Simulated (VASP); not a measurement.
These are Hartree-Fock, VASP's PBE PAW potentials (set 64) (plane waves; VASP) values and carry that method's errors.

The input files of a VASP run:

**POSCAR**
```
GaP
5.5058890
  0.0000000000   0.4999999692   0.4999999692
  0.4999999692   0.0000000000   0.4999999692
  0.4999999692   0.4999999692   0.0000000000
Ga P
1 1
Cart
  0.0000000000   0.0000000000   0.0000000000
  0.2499999846   0.2499999846   0.2499999846
```

KPOINTS:
```
Automatic mesh
0
Gamma
  6 6 6
```

**KPOINTS_OPT**
```
named points and PBE's band edges
8
Reciprocal
  0.000000   0.000000   0.000000 1 ! GAMMA
 -0.500000  -0.500000   0.000000 1 ! X
  0.000000   0.000000   0.500000 1 ! L
 -0.500000  -0.250000   0.250000 1 ! W
 -0.375000   0.000000   0.375000 1 ! K
 -0.375000  -0.375000   0.250000 1 ! U
  0.000000   0.000000   0.035710 1 ! near an edge
 -0.026790   0.000000   0.026790 1 ! near an edge
```

INCAR:
```
ALDAC = 0.0
ENCUT = 520
NELM = 60   ! most electronic steps
LHFCALC = .TRUE.
SYSTEM = GaP
ISYM = 3
SIGMA = 0.05   ! width (eV)
LASPH = .TRUE.
AGGAC = 0.0
ISMEAR = 0   ! Gaussian
LREAL = .FALSE.   ! projection in real space or not
LWAVE = .FALSE.
GGA = PE   ! PBE
EDIFF = 1E-6   ! SCF stop (eV)
HFRCUT = -1
AEXX = 1.0
LCHARG = .FALSE.
ALGO = Normal
LMAXMIX = 4   ! l cut-off of mixed one-centre charges
ISIF = 2   ! forces and stress, cell fixed
PRECFOCK = Fast
PREC = Accurate
```

POTCAR, in this order: Ga_d P (PBE.64 set). Program: vasp_std. Read from the step before: WAVECAR.

Problem. What does the run give for the energy per atom (σ→0), pressure, band gap (over the mesh, the named points and PBE's band edges)?

Solution. 
The energy per atom (σ→0) is -8596 meV/atom and the band gap (over the mesh, the named points and PBE's band edges) is 7.66 eV. The pressure comes out as 1.96 GPa.

OSZICAR:
```
...
DAV:  11    -0.171923050368E+02    0.32720E-04   -0.77813E-05   441   0.569E-02    0.235E-02
DAV:  12    -0.171923140096E+02   -0.89728E-05   -0.59246E-05   474   0.453E-02    0.504E-03
DAV:  13    -0.171923232589E+02   -0.92493E-05   -0.24025E-05   441   0.340E-02    0.110E-02
DAV:  14    -0.171923245424E+02   -0.12834E-05   -0.50347E-06   441   0.221E-02    0.101E-02
DAV:  15    -0.171923231182E+02    0.14242E-05   -0.10589E-06   248   0.137E-02    0.645E-03
DAV:  16    -0.171923225138E+02    0.60440E-06   -0.13420E-06   320   0.938E-03
   1 F= -.17192323E+02 E0= -.17192323E+02  d E =-.124666E-23
       N       E                     dE             ncg
```

The compound is GaP in the zinc blende structure. The cell was relaxed with PBE, not with Hartree-Fock, so a pressure remains.
